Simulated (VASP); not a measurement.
Input:

```
MnSb
1.0
    2.03971    -3.53288     0.00000
    2.03971     3.53288     0.00000
    0.00000     0.00000     5.59614
Mn Sb
2 2
Cartesian
  2.03971   3.53288   2.79807
  2.03971   3.53288   0.00000
  2.03971   1.17763   1.39904
  2.03971  -1.17763   4.19711
```
Starting moments (μB, in the order of the record's atoms Mn Mn Sb Sb): 3.2 3.2 -0.1 -0.1.

Level of theory: PBE GGA, VASP's PBE PAW potentials (set 64) (plane waves; VASP). Numerical set-up: 480 eV cut-off, 8×8×6 Γ-centred mesh, first-order Methfessel-Paxton smearing of 0.10 eV, potentials Mn_pv Sb.

Task: The ions, cell shape and volume at an external pressure of 1.0 GPa are relaxed. Which structure does the run end with?

Result: 
```
MnSb
1.0
    2.03261    -3.52058     0.00000
    2.03261     3.52058     0.00000
    0.00000     0.00000     5.57054
Mn Sb
2 2
Cartesian
  0.00000   0.00000   2.78527
  0.00000   0.00000   0.00000
  2.03261   1.17353   1.39263
  2.03261  -1.17353   4.17790
```
Space group P6_3/mmc (194), at a tolerance of 0.03 Å. The cell ends with 6.21 μB, on the sites 3.15 3.15 -0.12 -0.12 μB.

Task: How do energy and volume change from the first to the last step?

Result: The energy (σ→0) changes by +0.7 meV/atom and the volume by -1.1 %, in 3 ionic steps.

The compound is MnSb in the NiAs type structure. This run relaxes it under an external pressure of 1 GPa. Symmetry was kept, so distortions that lower it aren't found.
